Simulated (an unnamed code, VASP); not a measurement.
# Cross-check of SiS2 (1T-SiS2 monolayer) between VASP and the unnamed code

One calculation is typed for both programs; each brings its own data sets. How far apart do they land? Of the first pair: The structure shown is the start of the unnamed-code relaxation below; VASP solves that cell, so the two are compared at the walk's first step.

Calculated with the unnamed code; plane waves, with VASP 6.6.1 beside it; r2SCAN with D4.

**1. The starting structure**

The cell holds 3 atoms: 2 S and 1 Si. Its edges and angles: a = 3.300 Å, b = 3.300 Å, c = 34.589 Å, α = 90.0°, β = 90.0°, γ = 120.0°. Vacuum lies along c.

**2. The unnamed code: relaxation, r2SCAN with D4**

The unnamed code runs on its default PAW (the set named soft_2) files.

The two programs are compared at the cell with which this relaxation starts, whose forces are those of its first step.

input.yaml

```yaml
crystal:
  lattice:
    - [3.3, 0.0, 0.0]
    - [-1.65, 2.8578838325, 0.0]
    - [0.0, 0.0, 34.5888543835]
  atoms:
    - { symbol: S, position: [0.6666666667, 0.3333333333, 0.4741411733] }
    - { symbol: Si, position: [0.0, 0.0, 0.5] }
    - { symbol: S, position: [0.3333333333, 0.6666666667, 0.5258588267] }
  periodic: [true, true, false]
kpoints:
  mp_grid: { grid: [12, 12, 1] }
hamiltonian:
  xc: r2scan
  dispersion: d4
scf:
  occupations: { method: fermi_dirac, width: 0.05 }
  convergence: { dr2_threshold: 1.0e-09 }
relax:
  f_tol: 0.004
  max_steps: 90
  cell: {}
output:
  write_potential: true
  write_density: true
  volumetric_format: npy
```

The run is started by

```
$ dft run input.yaml --threads 2 --pin off --max-ram 3072MiB --backend cpu --events-out ev --progress --plain --runs-dir out
```

Numbers of over 12 decimals in the logs are rounded to 6 here.

What it wrote:

```text
Warning: relax.cell: scf.convergence.dr2_threshold = 1e-9 eV is looser than the 2.15862920333e-10 eV advised for a relaxation that steers and ends on the stress (1e-10 eV for each atom of the cell: 3, times the square of relax.cell.stress_2d_tol = 0.05 N/m over 11.8 Å (the atoms' height at the walk's start and 5 Å past either face), 4.241e-2 GPa, over a crystal's default 0.05). What an SCF threshold leaves in a stress goes as its square root, and in the free energy as the threshold itself, and one threshold admits the most on a small cell: [figures from the program's tests cut] Set scf.convergence.dr2_threshold to 2.15862920333e-10 eV or tighter. [rest of the remark cut]
Engine: dft, x86_64-unknown-linux-gnu
Pseudopotentials: kind: paw
Pseudopotential: S, paw, valence charge 6, recommended cutoff 500 eV (meta_gga), S.paw
Pseudopotential: Si, paw, valence charge 4, recommended cutoff 500 eV (meta_gga), Si.paw
Functional definition: r2SCAN
  parameter k0 = 0.174
  parameter k1 = 0.065
  parameter a1 = 4.9479
  exchange = r2scan_x(k0 = k0, k1 = k1, a1 = a1)
  correlation = r2scan_c
Crystal: 3 atoms, lattice volume = 326.208 Å³
Basis set: ecut = 500 eV, 8179 PW (Γ), exchange–correlation on 100×100×1024 points (64 copies of the dense FFT grid, shifted against one another)
Bands: 12, of which v1, the nominal top of the filled ones, is band 8 counted from 1 (7 counted from 0)
Symmetry: 12 space group operations
Space group: P-3m1 (ITA 164), of the structure as read, at distance tolerance 6.9e-5 Å
k-points: 19 of 144
Non-local potential: S, projectors of the file, l = 0: 2, l = 1: 2, l = 2: 2
Non-local potential: Si, projectors of the file, l = 0: 2, l = 1: 2, l = 2: 2
PAW form: soft (Blöchl's): semilocal exchange-correlation on the pseudo side does not see the compensation charge
PAW frozen core: S, regenerated for the run's functional (the file was generated under x = pbe(κ = 0.804, μ = 0.219515), c = pbe(β = 0.066725))
PAW frozen core: Si, regenerated for the run's functional (the file was generated under x = pbe(κ = 0.804, μ = 0.219515), c = pbe(β = 0.066725))
PAW one-centre angular grid: S, 302 points (default); XC on 160 Gauss nodes
PAW one-centre angular grid: Si, 302 points (default); XC on 160 Gauss nodes
Initial density: superposition of atomic densities (neutral atoms: chi_scale 0, normalization atom), corrected by the library's trained network
Initial wavefunctions: pseudopotential atomic-orbital guess
Functional: x = r2scan, c = r2scan; τ floored in thin density (d = 2e-4 eV/Å³)
SCF iter   1: F=—  HF=-2449.835174 eV  |F-HF|=—  |Δ(HF+E_count)|=         —  Δρ=2.95e-3  dr2=1.66e-2  dr2_τ=1.00e-1  ethr=1.77e-3  ⟨swp⟩=14.0  Hψ=3060  notcnv=0
preconditioner: auto → Resta (q_TF=auto, 1.651 Å⁻¹)  ε∞=1.4  [insulator: Δε(μ)=1.886 eV  Ē_g=12.726 eV  σ=0.050 eV  W_gap=1.00  n_scr=18 (ndim 8)  ℏωp=8.2 eV  f_vac=0.823  D(μ)=0.00/eV (n_scr^D=0)  ε∞_Penn≈1.4  vacuum switching on, ρ_ref=1.2e-2 e/Å³]
SCF iter   2: F=—  HF=-2449.942113 eV  |F-HF|=—  |Δ(HF+E_count)|=   1.07e-1  Δρ=1.80e-3  dr2=5.75e-3  dr2_τ=1.11e-4  ethr=1.04e-4  ⟨swp⟩=4.3  Hψ=866  notcnv=0
SCF iter   3: F=—  HF=-2449.944145 eV  |F-HF|=—  |Δ(HF+E_count)|=   2.03e-3  Δρ=4.61e-4  dr2=1.07e-3  dr2_τ=6.13e-5  ethr=3.60e-5  ⟨swp⟩=3.2  Hψ=503  notcnv=0
SCF iter   4: F=—  HF=-2449.943890 eV  |F-HF|=—  |Δ(HF+E_count)|=   2.55e-4  Δρ=1.16e-4  dr2=5.40e-5  dr2_τ=2.05e-6  ethr=6.69e-6  ⟨swp⟩=3.5  Hψ=533  notcnv=0
SCF iter   5: F=—  HF=-2449.943891 eV  |F-HF|=—  |Δ(HF+E_count)|=   9.89e-7  Δρ=3.92e-5  dr2=9.56e-6  dr2_τ=3.17e-7  ethr=3.37e-7  ⟨swp⟩=3.5  Hψ=548  notcnv=0
SCF iter   6: F=—  HF=-2449.943889 eV  |F-HF|=—  |Δ(HF+E_count)|=   1.92e-6  Δρ=1.07e-5  dr2=2.02e-7  dr2_τ=1.03e-8  ethr=5.98e-8  ⟨swp⟩=2.8  Hψ=435  notcnv=0
SCF iter   7: F=—  HF=-2449.943940 eV  |F-HF|=—  |Δ(HF+E_count)|=   5.12e-5  Δρ=2.50e-6  dr2=1.20e-8  dr2_τ=8.23e-10  ethr=1.26e-9  ⟨swp⟩=3.6  Hψ=581  notcnv=0
SCF iter   8: F=-2449.943940 eV  HF=-2449.943940 eV  |F-HF|=1.90e-10  |Δ(HF+E_count)|=   1.97e-8  Δρ=3.63e-7  dr2=3.84e-10  dr2_τ=1.37e-11  ethr=6.25e-12  ⟨swp⟩=11.4  Hψ=2238  notcnv=0
SCF 1 converged in 8 iterations: F = -2449.943940 eV  dr2 = 3.84e-10
  greatest PAW one-centre occupation: 0.893 electrons in one spin orbital (limit 2), on the S atom at site 2 (counted from 0), in its partial waves of l = 0
[...]
Crystal: 3 atoms, lattice volume = 322.019 Å³
Basis set: ecut = 500 eV, 8077 PW (Γ), exchange–correlation on 100×100×1024 points (64 copies of the dense FFT grid, shifted against one another)
iter 1 solved again at ethr=4.64e-8 eV; its pass at ethr=3.10e-3 eV (dr2=7.42e-6 eV) is discarded
SCF iter   1: F=—  HF=-2452.827466 eV  |F-HF|=—  |Δ(HF+E_count)|=         —  Δρ=2.53e-5  dr2=5.58e-6  dr2_τ=3.23e-6  ethr=4.64e-8  ⟨swp⟩=3.8  Hψ=2385  notcnv=0
preconditioner: auto → Resta (q_TF=auto, 1.654 Å⁻¹)  ε∞=1.5  [insulator: Δε(μ)=1.803 eV  Ē_g=11.658 eV  σ=0.050 eV  W_gap=1.00  n_scr=18 (ndim 8)  ℏωp=8.3 eV  f_vac=0.800  D(μ)=0.00/eV (n_scr^D=0)  ε∞_Penn≈1.5  vacuum switching on, ρ_ref=9.9e-3 e/Å³]
SCF iter   2: F=—  HF=-2452.827474 eV  |F-HF|=—  |Δ(HF+E_count)|=   8.30e-6  Δρ=1.44e-5  dr2=9.20e-7  dr2_τ=2.92e-8  ethr=3.49e-8  ⟨swp⟩=2.7  Hψ=380  notcnv=0
SCF iter   3: F=—  HF=-2452.827520 eV  |F-HF|=—  |Δ(HF+E_count)|=   4.63e-5  Δρ=7.35e-6  dr2=1.45e-7  dr2_τ=4.72e-9  ethr=5.75e-9  ⟨swp⟩=3.0  Hψ=512  notcnv=0
SCF iter   4: F=—  HF=-2452.827520 eV  |F-HF|=—  |Δ(HF+E_count)|=   4.44e-8  Δρ=2.24e-6  dr2=1.28e-8  dr2_τ=2.36e-10  ethr=9.07e-10  ⟨swp⟩=2.2  Hψ=383  notcnv=0
SCF iter   5: F=-2452.827520 eV  HF=-2452.827520 eV  |F-HF|=1.71e-10  |Δ(HF+E_count)|=   3.33e-9  Δρ=3.38e-7  dr2=2.76e-10  dr2_τ=5.92e-12  ethr=6.25e-12  ⟨swp⟩=10.4  Hψ=2087  notcnv=0
SCF 6 converged in 5 iterations: F = -2452.827520 eV  dr2 = 2.76e-10
relax step   6: F+E_penalty+E_count = -2452.82752029 eV  Δ(F+E_penalty+E_count) = -5.865e-6 eV  max|allowed force component| = 2.888e-3 eV/Å  Δτ_max = 0.0003 Å  P = -0.020 N/m  Ω = 322.019 Å³  energy of the carried Pulay correction = +7.166e-5 eV  fix = [c, alpha, beta]  reactions: c -0.000 N/m  (5 SCF iters, accepted)
Basis set: ecut = 500 eV, 8077 PW (Γ), exchange–correlation on 96×96×1024 points (64 copies of the dense FFT grid, shifted against one another)
Initial wavefunctions: pseudopotential atomic-orbital guess (no wavefunctions were taken with the density)
iter 1 solved again at ethr=1.46e-6 eV; its pass at ethr=3.10e-3 eV (dr2=2.34e-4 eV) is discarded
SCF iter   1: F=—  HF=-2452.827398 eV  |F-HF|=—  |Δ(HF+E_count)|=         —  Δρ=4.15e-6  dr2=8.94e-9  dr2_τ=2.27e-8  ethr=1.46e-6  ⟨swp⟩=4.4  Hψ=3914  notcnv=0
eigensolver tolerance schedule: the retry pair's looser diagonalisation over-reported the residual by 26123.06 of it (diagonalisation noise at an unbounded share of the residual, at the tolerance the schedule requests for it); recorded, not acted on — ethr = c·dr2/N_el stays at c = 1.0e-1
SCF iter   2: F=—  HF=-2452.827440 eV  |F-HF|=—  |Δ(HF+E_count)|=   4.24e-5  Δρ=2.18e-6  dr2=5.84e-9  dr2_τ=2.29e-9  ethr=5.59e-11  ⟨swp⟩=6.5  Hψ=958  notcnv=0
SCF iter   3: F=—  HF=-2452.827440 eV  |F-HF|=—  |Δ(HF+E_count)|=   7.39e-9  Δρ=1.44e-6  dr2=8.44e-10  dr2_τ=1.13e-9  ethr=6.25e-12  ⟨swp⟩=15.2  Hψ=2564  notcnv=0
SCF iter   4: F=-2452.827440 eV  HF=-2452.827440 eV  |F-HF|=2.00e-10  |Δ(HF+E_count)|=   7.72e-9  Δρ=2.42e-7  dr2=1.16e-10  dr2_τ=3.37e-11  ethr=5.28e-12  ⟨swp⟩=9.3  Hψ=1509  notcnv=0
SCF 7 converged in 4 iterations: F = -2452.827440 eV  dr2 = 1.16e-10
relax step   7: F+E_penalty+E_count = -2452.82744017 eV  Δ(F+E_penalty+E_count) = +8.012e-5 eV  max|allowed force component| = 2.895e-3 eV/Å  Δτ_max = 0.0000 Å  P = -0.019 N/m  Ω = 322.019 Å³  fix = [c, alpha, beta]  reactions: c -0.000 N/m  stress off target by 1.85e-2 N/m on what of the cell is left free  SCF on the basis re-selected at this cell (its energy is not comparable with the rows above)  (4 SCF iters)
basis re-selected at this cell: Δ(F+E_penalty+E_count) = +8.012e-5 eV, ΔP = +0.001 N/m vs the last step (what re-selecting the basis moved, of the pressure what is left beyond the Pulay correction that the steps carried, after the strain that the cell walked since its last selection, with what the two solves' SCF thresholds leave and, on support functions, any second-order correction that the steps lacked; it is no measure of the basis error at this ecutwfc). The dense FFT grid was sized anew with the basis: this SCF ran on 24×24×256 points, the steps before it on 25×25×256, so part of this shift can come from that change (see relax.cell in the input reference). [rest of the remark cut]
WARN: The output density's exchange-correlation potential varies sharply where the density is thin. Do not read a vacuum level from v_tot or v_xc, or from such a field of the output density. On a cell that repeats whose density bears no net charge and no dipole along the vacuum's axis use v_es (v_loc + v_h of the components); under efield.dipole_correction with no amplitude use v_es + v_field, which holds any externa [...]
SCF converged after 4 iterations
Free energy (F): -2452.827440 eV
Harris-Foulkes:  -2452.827440 eV  (|F-HF|=2.00e-10)
Internal energy: -2452.827440 eV  (E = F + TS)
E sigma→0 (E₀):  -2452.827440 eV
Fermi energy:    -5.839885 eV
--- Per-component energies (eV) ---
  E_band       = -200.041464
  E_kinetic    = 259.629046
  E_local      = -18095.881465  (includes V_loc(G=0)·N_el)
  E_nonlocal   = 78.908157
  E_hartree    = 8900.238622
  E_xc         = -236.694700
  E_vxc        = -242.083715  (∫ρ·V_xc dr)
  E_paw        = -1738.256800  (= ΣΔE_a)
  E_vpaw       = -12.573005  (= ΣTr[D̂ρ^β])
  E_aug_tail   = 0.000006  (compensation charges beyond the density's cutoff)
  E_vtau       = 11.482675  (kinetic-family band-sum trace: ∫τ·v_τ [+ j·A + Jᵃ·Aᵃ] dr)
  E_ewald      = 8379.800779
  E_disp       = -0.275119  (pairwise vdW)
  E_core_change = -0.295966  (= ΣΔE_core)
  E_smearing   = -0.000000  (= −TS)
  E_closure    = 0.000000  (closes the sum)
  Σ components = -2452.827440   (vs F -2452.827440, Δ=0.00e0)
--- Forces (eV/Å), atoms counted from 1 ---
  atom   1  S      0.00000000    -0.00000000     0.00289508
  atom   2  Si     0.00000000    -0.00000000     0.00000000
  atom   3  S     -0.00000000     0.00000000    -0.00289508
  max |Σ_I F_I| component: 4.93e-31 eV/Å
--- 2D stress c σ (N/m, compression-positive) ---
       -0.018501      -0.000000      -0.000000
       -0.000000      -0.018501      -0.000000
       -0.000000      -0.000000      -0.000000
  P = ½ c Tr σ = -0.0185 N/m
--- Band table (eV; the first three rows and the last of 19) ---
  k-point 0: bands = [... 4 lower, -7.2416, -7.2416, -7.1447, -7.1447, -2.0854, -1.5727, -1.0783, -1.0783]
  k-point 1: bands = [... 4 lower, -7.8315, -7.7994, -7.3455, -6.8192, -1.9555, -1.1746, -0.8611, -0.7695]
  k-point 2: bands = [... 4 lower, -8.4632, -8.3248, -7.7374, -6.7659, -2.5944, -0.5236, -0.2728, 0.1195]
  k-point 18: bands = [... 4 lower, -11.7697, -11.3084, -7.8265, -7.8265, -3.0967, 0.4065, 0.4065, 1.8039]
  the weakly bound empty levels are not read free of the cell's end (no_gap_told)
--- Relaxed structure (6 steps of the walk, 6 accepted, 1 SCFs on fresh bases) ---
  F+E_penalty+E_count = -2452.82744017 eV   max|allowed force component| = 2.895e-3 eV/Å   (the final SCF, on the basis selected at the relaxed cell)
  cell:  # Å, volume = 322.0192 Å³
    - [3.278744, 0.0, 0]
    - [-1.639372, 2.839475, 0]
    - [0, 0, 34.5888543835]
  atoms:
    - { symbol: S, position: [0.666667, 0.333333, 0.462066] }
    - { symbol: Si, position: [0, 0, 0.5] }
    - { symbol: S, position: [0.333333, 0.666667, 0.537934] }
```

It took 51 s on 2 threads of Intel Xeon Platinum 8223CL at 3.00GHz (Skylake/Cascade Lake), shared host; peak memory 1.3 GiB.

Reading the cycles: dr2 is the Hartree energy of the density residual (eV), the measure of convergence; HF is the Harris–Foulkes estimate of the energy, which meets the free energy F at convergence.

[end of part 1 of 2]

[Lines on the potential files, build, host, timing and source positions are cut from VASP's logs without a mark.]

[Logs are printed without paths, hosts, clocks, repeated set-up lines and the standing remarks that a program may print on its own settings, such as how far it seeks lower states.]

[Hosts, paths, dates, database ids (printed as entryN), source tags and the programs' standing remarks are cut or masked in the printed files.]

[VASP runs that did not converge can be left out without a line of their own.]
